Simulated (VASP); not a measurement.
# Te3W2S (P6/mmm) in VASP: relaxation of cell and atoms with PBE

Aim: the relaxation of cell and atoms of Te3W2S with PBE.

All numbers are computed with VASP 6.6.1; they aren't measurements. Logs are shortened: lines on timing, memory, paths and dates and some standing lists are left out, and cuts for length are marked.

### Step 1. The cell of the first run

Symmetry: P6/mmm, No. 191, hexagonal system. The conventional cell has a = 5.052 Å, b = 5.052 Å, c = 5.692 Å, α = 90.00°, β = 90.00°, γ = 120.00°. Te (site symmetry -6m2) has 2 W at 2.85 Å and 3 S at 2.92 Å and 3 Te at 2.92 Å within 3.8 Å. Te (site symmetry 6/mmm) has 2 S at 2.85 Å and 6 W at 2.92 Å within 3.8 Å. W (site symmetry -6m2) has 5 Te at 2.85 to 2.92 Å and 3 W at 2.92 Å within 3.8 Å. S (site symmetry 6/mmm) has 8 Te at 2.85 to 2.92 Å within 3.8 Å.

The cell was built from a structure type or drawn by symmetry, and may not be a known phase.

### Step 2. Relaxation of cell and atoms, PBE

INCAR

```
SYSTEM = Te3W2S
PREC = Accurate ; ENCUT = 500
EDIFF = 1E-7 ; ISMEAR = 0
SIGMA = 0.1 ; LREAL = .False.
LASPH = .True. ; NELM = 120
ALGO = Normal ; ISIF = 3
LWAVE = .False. ; LCHARG = .False.
GGA = PE ; IBRION = 2
NSW = 100 ; EDIFFG = -0.01
GGA_COMPAT = .False. ; NELMIN = 4
```

KPOINTS

```
Automatic mesh
0
Gamma
  12 12 8
  0 0 0
```

POSCAR

```
Te3W2S
1.0
    5.0518016049      0.0000000000      0.0000000000
   -2.5259008024      4.3749885247      0.0000000000
    0.0000000000      0.0000000000      5.6923281271
Te W S
3 2 1
Direct
    0.3333333333      0.6666666667      0.5000000000
    0.6666666667      0.3333333333      0.5000000000
    0.0000000000      0.0000000000      0.0000000000
    0.3333333333      0.6666666667      0.0000000000
    0.6666666667      0.3333333333      0.0000000000
    0.0000000000      0.0000000000      0.5000000000
```

Potentials or basis: VASP PAW PBE potentials, release 64 (Te, W_sv, S).

Command:

```console
$ cat potpaw_PBE.64/Te/POTCAR potpaw_PBE.64/W_sv/POTCAR potpaw_PBE.64/S/POTCAR > POTCAR
$ mpirun -np 1 vasp_std > vasp.out
```

OUTCAR:

```text
SYSTEM = Te3W2S
   PREC = Accurate
   ENCUT = 500
   EDIFF = 1E-7
   ISMEAR = 0
   LREAL = .False.
   LASPH = .True.
   NELM = 120
   ISIF = 3
   GGA = PE
   IBRION = 2
   NSW = 100
   EDIFFG = -0.01
   NELMIN = 4

 ion  position               nearest neighbor table
   1  0.333  0.667  0.500-   4 2.85   4 2.85   6 2.92   2 2.92   2 2.92   6 2.92   6 2.92   2 2.92

   2  0.667  0.333  0.500-   5 2.85   5 2.85   6 2.92   1 2.92   1 2.92   6 2.92   6 2.92   1 2.92

   3  0.000  0.000  0.000-   6 2.85   6 2.85   4 2.92   5 2.92   4 2.92   5 2.92   5 2.92   4 2.92

   4  0.333  0.667  0.000-   1 2.85   1 2.85   3 2.92   5 2.92   5 2.92   3 2.92   3 2.92   5 2.92

   5  0.667  0.333  0.000-   2 2.85   2 2.85   3 2.92   4 2.92   4 2.92   3 2.92   3 2.92   4 2.92

   6  0.000  0.000  0.500-   3 2.85   3 2.85   1 2.92   2 2.92   1 2.92   2 2.92   2 2.92   1 2.92

  LATTYP: Found a hexagonal cell.
 ALAT       =     5.0518016049
 C/A-ratio  =     1.1267917017

  Lattice vectors:

 A1 = (   5.0518016049,   0.0000000000,   0.0000000000)
 A2 = (  -2.5259008024,   4.3749885247,   0.0000000000)
 A3 = (   0.0000000000,   0.0000000000,   5.6923281271)

Analysis of symmetry for initial positions (statically):
=====================================================================
 Subroutine PRICEL returns:
 Original cell was already a primitive cell.

 Routine SETGRP: Setting up the symmetry group for a
 hexagonal supercell.

 Subroutine GETGRP returns: Found 24 space group operations
 (whereof 24 operations were pure point group operations)
 out of a pool of 24 trial point group operations.

The static configuration has the point symmetry D_6h.

Analysis of symmetry for dynamics (positions and initial velocities):
=====================================================================
 Subroutine PRICEL returns:
 Original cell was already a primitive cell.

 Routine SETGRP: Setting up the symmetry group for a
 hexagonal supercell.

 Subroutine GETGRP returns: Found 24 space group operations
 (whereof 24 operations were pure point group operations)
 out of a pool of 24 trial point group operations.

The dynamic configuration has the point symmetry D_6h.

 Subroutine INISYM returns: Found 24 space group operations
 (whereof 24 operations are pure point group operations),
 and found     1 'primitive' translations

----------------------------------------------------------------------------------------

                                     Primitive cell

  volume of cell :     125.8094

  direct lattice vectors                    reciprocal lattice vectors
     5.051801605  0.000000000  0.000000000     0.197949183  0.114286014  0.000000000
    -2.525900802  4.374988525  0.000000000     0.000000000  0.228572028  0.000000000
     0.000000000  0.000000000  5.692328127     0.000000000  0.000000000  0.175675045

  length of vectors
     5.051801605  5.051801605  5.692328127     0.228572028  0.228572028  0.175675045

  position of ions in fractional coordinates (direct lattice)
     0.333333333  0.666666667  0.500000000
     0.666666667  0.333333333  0.500000000
     0.000000000  0.000000000  0.000000000
     0.333333333  0.666666667  0.000000000
     0.666666667  0.333333333  0.000000000
     0.000000000  0.000000000  0.500000000

  ion indices of the primitive-cell ions
   primitive index   ion index
                 1           1
                 2           2
                 3           3
                 4           4
                 5           5
                 6           6

----------------------------------------------------------------------------------------

 KPOINTS: Automatic mesh

Automatic generation of k-mesh.
 Grid dimensions read from file:
 generate k-points for:   12   12    8

 Generating k-lattice:

  Cartesian coordinates                     Fractional coordinates (reciprocal lattice)
     0.016495765  0.009523835  0.000000000     0.083333333  0.000000000  0.000000000
     0.000000000  0.019047669  0.000000000     0.000000000  0.083333333  0.000000000
     0.000000000  0.000000000  0.021959381     0.000000000  0.000000000  0.125000000

  Length of vectors
     0.019047669  0.019047669  0.021959381

  Shift w.r.t. Gamma in fractional coordinates (k-lattice)
     0.000000000  0.000000000  0.000000000

 Subroutine IBZKPT returns following result:
 ===========================================

 Found     95 irreducible k-points:

 Following reciprocal coordinates:
            Coordinates               Weight
  0.000000  0.000000  0.000000      1.000000
  0.083333  0.000000  0.000000      6.000000
  0.166667  0.000000  0.000000      6.000000
  0.250000  0.000000  0.000000      6.000000
  0.333333  0.000000  0.000000      6.000000
  0.416667  0.000000  0.000000      6.000000
[... 16 lines left out ...]
  0.250000  0.000000  0.125000     12.000000
  0.333333  0.000000  0.125000     12.000000
 [... further k-points ...]
   k-points           NKPTS =     95   k-points in BZ     NKDIM =     95   number of bands    NBANDS=     31
   number of dos      NEDOS =    301   number of ions     NIONS =      6
   total plane-waves  NPLWV =  67200
   dimension x,y,z NGX =    40 NGY =   40 NGZ =   42
   dimension x,y,z NGXF=    80 NGYF=   80 NGZF=   84
   ions per type =               3   2   1
   NGX,Y,Z   is equivalent  to a cutoff of  13.16, 13.16, 12.27 a.u.
   NGXF,Y,Z  is equivalent  to a cutoff of  26.33, 26.33, 24.53 a.u.
 SYSTEM =  Te3W2S
   PREC   = accura    normal or accurate (medium, high low for compatibility)
   ISTART =      0    job   : 0-new  1-cont  2-samecut
   ICHARG =      2    charge: 1-file 2-atom 10-const
   ISPIN  =      1    spin polarized calculation?
   LNONCOLLINEAR =      F non collinear calculations
   LSORBIT =      F    spin-orbit coupling
   LASPH  =      T    aspherical Exc in radial PAW
   ENCUT  =  500.0 eV  36.75 Ry    6.06 a.u.   9.21  9.21 10.38*2*pi/ulx,y,z
   NELM   =    120;   NELMIN=  4; NELMDL= -5     # of ELM steps
   EDIFF  = 0.1E-06   stopping-criterion for ELM
   LREAL  =      F    real-space projection
   EDIFFG = -.1E-01   stopping-criterion for IOM
   NSW    =    100    number of steps for IOM
   IBRION =      2    ionic relax: 0-MD 1-quasi-New 2-CG
   NFREE  =      1    steps in history (QN), initial steepest desc. (CG)
   ISIF   =      3    stress and relaxation
   ISYM   =      2    0-nonsym 1-usesym 2-fastsym
   POTIM  = 0.5000    time-step for ionic-motion
   TEBEG  =    0.0;   TEEND  =   0.0 temperature during run
   PSTRESS=    0.0 pullay stress
   NELECT =      52.0000    total number of electrons
   NUPDOWN=      -1.0000    fix difference up-down
   EMIN   =  10.00;   EMAX   =-10.00  energy-range for DOS
   EFERMI =   0.00;   METHOD = LEGACY
   ISMEAR =     0;   SIGMA  =   0.10  broadening in eV -4-tet -1-fermi 0-gaus
   EFERMI_NEDOS =   21; number of points for ismear=-14 and -15
   IALGO  =     38    algorithm
   IMIX   =      4    mixing-type and parameters
     AMIX     =   0.40;   BMIX     =  1.00
     AMIX_MAG =   1.60;   BMIX_MAG =  1.00
  volume/ion in A,a.u.               =      20.97       141.50
  Fermi-wavevector in a.u.,A,eV,Ry     =   1.219471  2.304467 20.233362  1.487110
  Thomas-Fermi vector in A             =   2.354722
   LORBIT       =      0    0 simple, 1 ext, 2 COOP (PROOUT), +10 PAW based schemes
   GGA     = PE    functional components
   LHFCALC =     F    Hartree Fock is set to
   AEXX    =    0.0000 exact exchange contribution
   IVDW    =     0    specifies the selected vdW correction
   LEPSILON=     F    determine dielectric tensor
   LRPA    =     F    only Hartree local field effects (RPA)
 conjugate gradient relaxation of ions
 non-spin polarized calculation
 Gauss-broadening in eV      SIGMA  =   0.10
  energy-cutoff  :      500.00
  volume of cell :      125.81
 maximum number of plane-waves:      3214
 NGX is ok and might be reduce to    40
   NGX = 19   NGY = 19   NGZ = 21

--------------------------------------- Ionic step        1  -------------------------------------------

 number of electron      52.0000007 magnetization

 Free energy of the ion-electron system (eV)
  ---------------------------------------------------
  ext. energy  EPLUGINS =         0.00000000
  ---------------------------------------------------
  free energy    TOTEN  =       -34.60306359 eV

  energy without entropy =      -34.58849150  energy(sigma->0) =      -34.59577755

------------------------ aborting loop because EDIFF is reached ----------------------------------------

  FORCE on cell =-STRESS in cart. coord.  units (eV):
  Direction    XX          YY          ZZ          XY          YZ          ZX
  --------------------------------------------------------------------------------------
  -------------------------------------------------------------------------------------
  Total       -0.3365434     -0.3365434      0.1538628     -0.0000000      0.0000000      0.0000000
  in kB       -4.2858651     -4.2858651      1.9594359     -0.0000000      0.0000000      0.0000000
  external PRESSURE =      -2.2040981 kB  Pullay stress =       0.0000000 kB
[... 105 lines left out ...]
  energy  without entropy=      -34.5891597793  energy(sigma->0) =      -34.59649275

--------------------------------------- Ionic step        4  -------------------------------------------

 number of electron      52.0000007 magnetization

 Free energy of the ion-electron system (eV)
  ---------------------------------------------------
  ext. energy  EPLUGINS =         0.00000000
  ---------------------------------------------------
  free energy    TOTEN  =       -34.60423303 eV

  energy without entropy =      -34.58947591  energy(sigma->0) =      -34.59685447

 E-fermi :   9.7692     XC(G=0): -11.3626

 val. band max:        9.7663543239   @ k =   0.5000   0.0000   0.5000
 cond. band min:       9.7775540029   @ k =   0.3333   0.0833   0.1250
 fundamental gap:      0.0111996789
 Fermi energy:         9.7692221072

 k-point     1 :       0.0000    0.0000    0.0000
  band No.  band energies     occupation
      1     -64.2503      2.00000
      2     -64.2103      2.00000
      3     -28.6128      2.00000
      4     -28.5373      2.00000
      5     -28.5155      2.00000
      6     -28.5155      2.00000
[... 805 lines left out ...]
     30      11.1166      0.00000
     31      11.2256      0.00000

 [... further k-points ...]
[... 5 lines left out ...]
  --------------------------------------------------------------------------------------
  -------------------------------------------------------------------------------------
  Total        0.0157159      0.0157159      0.0303572      0.0000000      0.0000000     -0.0000000
  in kB        0.2004158      0.2004158      0.3871274      0.0000000      0.0000000     -0.0000000
  external PRESSURE =       0.2626530 kB  Pullay stress =       0.0000000 kB
[... 21 lines left out ...]
  FREE ENERGIE OF THE ION-ELECTRON SYSTEM (eV)
  ---------------------------------------------------
  free  energy   TOTEN  =       -34.6042330309 eV

  energy  without entropy=      -34.5894759119  energy(sigma->0) =      -34.59685447

 reached required accuracy - stopping structural energy minimisation
```

It took 31 min on 1 thread of AMD EPYC, shared host; peak memory 0.45 GiB.

What came out:

```yaml
Free_energy: -34.6042 eV
Relaxed_volume: 20.94 Å³/atom
Relaxed_cell: a = 5.039 Å, b = 5.039 Å, c = 5.713 Å, α = 90.00°, β = 90.00°, γ = 120.00°
Space_group_after_relaxing_to_0.1_Å: P6/mmm (No. 191)
Energy_gained_by_relaxing: 0.2 meV/atom
Ionic_steps: 4
Pressure_after_relaxing: 0.0 GPa
Band_gap_on_the_k_mesh: zero (bands 26 and 27 overlap by 0.80 eV)
```

Step by step:
```
step  energy change (eV)  largest force (eV/Å)  pressure (GPa)  volume (Å³)
   1              0.0000                0.0000           -0.22       125.81
   2             -0.0007                0.0000            0.33       125.28
   3             -0.0008                0.0000            0.19       125.42
   4             -0.0012                0.0000            0.03       125.64
```

Final structure:
```cif
data_structure
_symmetry_space_group_name_H-M 'P 1'
_symmetry_Int_Tables_number 1
_cell_length_a 5.0390
_cell_length_b 5.0390
_cell_length_c 5.7134
_cell_angle_alpha 90.000
_cell_angle_beta 90.000
_cell_angle_gamma 120.000
_cell_volume 125.64
loop_
_atom_site_label
_atom_site_type_symbol
_atom_site_fract_x
_atom_site_fract_y
_atom_site_fract_z
_atom_site_occupancy
Te1 Te 0.33333 0.66667 0.50000 1
Te2 Te 0.66667 0.33333 0.50000 1
Te3 Te 0.00000 0.00000 0.00000 1
W1 W 0.33333 0.66667 0.00000 1
W2 W 0.66667 0.33333 0.00000 1
S1 S 0.00000 0.00000 0.50000 1
```

Caveat: spin-orbit coupling is left out, which moves the levels of the heavy elements.
